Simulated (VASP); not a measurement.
These are PBE GGA, VASP's PBE PAW potentials (set 64) (plane waves; VASP) values and carry that method's errors.

A VASP calculation is set up with these files.

**KPOINTS**
```
Automatic
0
gamma
11 11 11
```

POSCAR:
```
Ni
1
    0.0000000000     1.7549510000     1.7549510000
    1.7549510000     0.0000000000     1.7549510000
    1.7549510000     1.7549510000     0.0000000000
Ni
1
Direct
  0.0000000000   0.0000000000   0.0000000000
```

**INCAR**
```
ISMEAR = 0   ! Gaussian
EDIFF = 1E-01   ! SCF stop (eV)
GGA = PE   ! PBE
LREAL = .FALSE.
ALGO = Normal   ! blocked Davidson
SYSTEM = Ni
LMAXMIX = 4   ! l cut-off of mixed one-centre charges
ENCUT = 300   ! plane-wave cut-off (eV)
NELM = 100   ! most electronic steps
LORBIT = 11   ! lm-projected
LWAVE = .FALSE.
LCHARG = .FALSE.
PREC = Accurate
ISIF = 2   ! forces and stress, cell fixed
SIGMA = 0.05
LASPH = .TRUE.   ! aspherical one-centre terms
ISPIN = 2   ! spin-polarised
```

POTCAR, in this order: Ni (PBE.64 set). Program: vasp_std. The INCAR's line for the spin-polarised start is left out here.

The run wrote:

### OSZICAR
```
       N       E                     dE             d eps       ncg     rms          rms(c)
DAV:   1     0.176947468238E+02    0.17695E+02   -0.35509E+03  2376   0.886E+02
DAV:   2    -0.594663437611E+01   -0.23641E+02   -0.22042E+02  2282   0.134E+02
DAV:   3    -0.631411702149E+01   -0.36748E+00   -0.36624E+00  2536   0.198E+01
DAV:   4    -0.631614653706E+01   -0.20295E-02   -0.20292E-02  1742   0.143E+00
DAV:   5    -0.631632471343E+01   -0.17818E-03   -0.17817E-03  1202   0.419E-01    0.111E+01
DAV:   6    -0.583012196721E+01    0.48620E+00   -0.14743E+01  2456   0.572E+01    0.611E+00
DAV:   7    -0.550001290602E+01    0.33011E+00   -0.28333E+00  2202   0.223E+01    0.183E+00
DAV:   8    -0.548614237260E+01    0.13871E-01   -0.21618E-02  1130   0.138E+00
   1 F= -.54861424E+01 E0= -.54851945E+01  d E =-.189568E-02  mag=     0.5728
```

File OUTCAR:
```
------------------------ aborting loop because EDIFF is reached ----------------------------------------
  FORCE on cell =-STRESS in cart. coord.  units (eV):
  Direction    XX          YY          ZZ          XY          YZ          ZX
  --------------------------------------------------------------------------------------
  Total        0.2009952      0.2009952      0.2009952     -0.0000000      0.0000000     -0.0000000
  in kB       29.7900559     29.7900559     29.7900559     -0.0000000      0.0000000     -0.0000000
  external PRESSURE =      29.7900559 kB  Pullay stress =       0.0000000 kB
  volume of cell :       10.81
      direct lattice vectors                 reciprocal lattice vectors
     0.000000000  1.754951000  1.754951000    -0.284908240  0.284908240  0.284908240
     1.754951000  0.000000000  1.754951000     0.284908240 -0.284908240  0.284908240
     1.754951000  1.754951000  0.000000000     0.284908240  0.284908240 -0.284908240
 POSITION                                       TOTAL-FORCE (eV/Angst)
 -----------------------------------------------------------------------------------
      0.00000      0.00000      0.00000         0.000000     -0.000000     -0.000000
 -----------------------------------------------------------------------------------
    total drift:                               -0.000000     -0.000000      0.000000
  FREE ENERGIE OF THE ION-ELECTRON SYSTEM (eV)
  ---------------------------------------------------
  free  energy   TOTEN  =        -5.4861423726 eV

  energy  without entropy=       -5.4842466929  energy(sigma->0) =       -5.48519453

 total charge

# of ion       s       p       d       tot
------------------------------------------
    1        0.502   0.510   8.294   9.305

 magnetization (x)

# of ion       s       p       d       tot
------------------------------------------
    1       -0.007  -0.025   0.621   0.588
```
(Selected blocks of OUTCAR.)

At this cut-off the stress carries a Pulay error, which pulls relaxed volumes low. The run has a spin-polarised start.

The structure comes from a computed database's Ni entry; how it stands against other phases isn't given here. The cell was not relaxed at this level. The run is one of a series of settings (EDIFF = 1E-01 against the base run), some of them coarse on purpose.
